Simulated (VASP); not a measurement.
# Ga2PN: relaxation of cell and atoms with PBE

Ga2PN:

```xyz
4
Lattice="4.1027 0.0000 0.0000 -2.0514 3.5530 0.0000 0.0000 0.0000 4.3078" Properties=species:S:1:pos:R:3 pbc="T T T"
Ga    0.0000    2.3687    0.0000
Ga    2.0514    1.1843    0.0000
P     0.0000    0.0000    2.1539
N     0.0000    0.0000    0.0000
```

The cell was built by a generator and needn't be a form met in nature.

```json
{
 "Program": "VASP 6.6.1",
 "Task": "relaxation of cell and atoms",
 "Functional": "PBE",
 "Potentials or basis": "VASP PAW PBE potentials, release 64 (Ga_d, P, N)",
 "Cutoff": "520 eV",
 "k mesh": "4 × 4 × 4",
 "Occupations": "gaussian, width 0.15 eV",
 "Spin": "no spin polarisation",
 "Further INCAR settings": "PREC = Normal; ALGO = Fast; EDIFF = 0.0001; IBRION = 2; EDIFFG = -0.08; NSW = 24; ISIF = 3"
}
```

| Property | Result |
| --- | --- |
| Relaxed volume | 17.47 Å³/atom |
| Relaxed cell | a = 4.770 Å, b = 4.770 Å, c = 3.547 Å, α = 90.00°, β = 90.00°, γ = 120.00° |
| Space group after relaxing (to 0.05 Å) | P6/mmm (No. 191) |
| Energy gained by relaxing | 557.6 meV/atom |
| Ionic steps | 8 |
| Pressure after relaxing | 0.1 GPa |
| Band gap on the k mesh | none (metal or under the smearing width) |

Stress tensor (GPa, compression positive):
```
0.01 0.00 0.00
0.00 0.01 0.00
0.00 0.00 0.24
```

Step by step:
```csv
step,energy change (eV),largest force (eV/Å),pressure (GPa),volume (Å³)
1,0.0000,0.0000,11.33,62.80
2,-1.3144,0.0000,-3.68,72.89
3,-1.7306,0.0000,-7.80,79.62
4,-2.0742,0.0000,1.16,72.24
5,-2.1948,0.0000,-2.36,74.65
6,-2.2287,0.0000,-1.37,71.83
7,-2.2226,0.0000,0.87,68.75
8,-2.2303,0.0000,0.09,69.89
```

Final structure:
```
CELL_PARAMETERS angstrom
4.77023 0.00000 0.00000
-2.38512 4.13114 0.00000
0.00000 0.00000 3.54678
ATOMIC_POSITIONS crystal
Ga 0.33333 0.66667 0.00000
Ga 0.66667 0.33333 0.00000
P 0.00000 0.00000 0.50000
N 0.00000 0.00000 0.00000
```

Levels at points of the mesh, in eV from the Fermi level:
| k point | band 15 | band 16 | band 17 | band 18 | band 19 | band 20 | band 21 | band 22 |
| --- | --- | --- | --- | --- | --- | --- | --- | --- |
| (0.00, 0.00, 0.00) | -5.05 | -4.40 | -1.49 | -0.55 | -0.55 | 2.86 | 2.86 | 3.76 |
| (0.50, 0.00, 0.00) | -5.57 | -4.33 | -1.58 | 1.64 | 2.42 | 2.94 | 3.10 | 3.94 |
| (0.00, 0.00, 0.50) | -3.56 | -2.06 | -1.00 | -1.00 | 0.12 | 0.82 | 0.82 | 3.02 |
| (0.50, 0.00, 0.50) | -3.75 | -3.53 | -1.33 | -0.68 | -0.15 | 2.01 | 2.55 | 4.02 |

Wall time 22 s on 2 MPI ranks on Intel(R) Xeon(R) Platinum 8375C CPU @ 2.90GHz (Ice Lake), with other jobs on the host, peak memory 0.14 GiB a rank.

Caveat: the k mesh is coarse (spacing up to 0.44 Å⁻¹), so the values aren't converged; the relaxation stopped at a loose force limit of 0.08 eV/Å, so its end isn't a converged minimum.
